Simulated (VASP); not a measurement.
Given:

```xyz
8
Lattice="4.4046 0.0000 0.0000 0.0000 4.4046 0.0000 0.0000 0.0000 4.4046" Properties=species:S:1:pos:R:3 pbc="T T T"
Fe     3.8000     2.8068     1.5977
Fe     1.5977     3.8000     2.8068
Fe     0.6046     0.6046     0.6046
Fe     2.8068     1.5977     3.8000
Si     0.6999     1.5024     2.9021
Si     2.9021     0.6999     1.5024
Si     3.7047     3.7047     3.7047
Si     1.5024     2.9021     0.6999
```

These are PBEsol GGA, VASP's PBE PAW potentials (set 64) (plane waves; VASP) values and carry that method's errors. Numerical set-up: 480 eV cut-off, 8×8×8 Γ-centred mesh, Gaussian smearing of 0.050 eV, potentials Fe Si.

Each row applies one change to this cell, which was relaxed at other settings and keeps the small stress of the first row; at a fixed cut-off the stress holds a Pulay part, so it need not integrate to ΔE exactly. Stress is in GPa, positive when the cell is compressed; gaps are those on the k-mesh, and 0.00 means metallic.

| change | ΔE (meV/atom) | σxx | σyy | σzz | largest shear component, with its sign (GPa) | largest force (eV/Å) | gap (eV) |
|---|---|---|---|---|---|---|---|
| none | 0.0 | 0.31 | 0.31 | 0.31 | 0.00 | 0.005 | 0.14 |
| shear strain γ_xy = +0.5 % with the ions relaxed | 0.1 | 0.29 | 0.29 | 0.29 | -0.82 | 0.001 | 0.13 |
| shear strain γ_xy = -0.5 % with the ions relaxed | 0.1 | 0.29 | 0.29 | 0.29 | 0.82 | 0.001 | 0.13 |
| shear strain γ_xy = +1.0 % with the ions relaxed | 0.5 | 0.31 | 0.32 | 0.30 | -1.64 | 0.003 | 0.12 |
| shear strain γ_xy = -1.0 % with the ions relaxed | 0.5 | 0.31 | 0.32 | 0.30 | 1.64 | 0.003 | 0.12 |
| shear strain γ_xy = +1.5 % with the ions relaxed | 1.2 | 0.33 | 0.34 | 0.31 | -2.46 | 0.005 | 0.11 |
| shear strain γ_xy = -1.5 % with the ions relaxed | 1.2 | 0.33 | 0.34 | 0.31 | 2.46 | 0.005 | 0.11 |
| shear strain γ_xy = +2.0 % with the ions relaxed | 2.2 | 0.39 | 0.42 | 0.35 | -3.28 | 0.002 | 0.10 |
| shear strain γ_xy = -2.0 % with the ions relaxed | 2.2 | 0.39 | 0.42 | 0.35 | 3.28 | 0.002 | 0.10 |
| shear strain γ_xy = +2.5 % with the ions relaxed | 3.4 | 0.45 | 0.50 | 0.39 | -4.10 | 0.002 | 0.09 |
| shear strain γ_xy = -2.5 % with the ions relaxed | 3.4 | 0.45 | 0.50 | 0.39 | 4.10 | 0.002 | 0.09 |
| shear strain γ_xy = +3.0 % with the ions relaxed | 4.9 | 0.47 | 0.54 | 0.38 | -4.91 | 0.002 | 0.09 |
| shear strain γ_xy = -3.0 % with the ions relaxed | 4.9 | 0.47 | 0.54 | 0.38 | 4.91 | 0.002 | 0.09 |

Failed runs are left out, and for metals the shear rows, which the mesh's noise covers.

The compound is FeSi in the B20 structure. The run is not spin-polarised, so no magnetic state was tried.
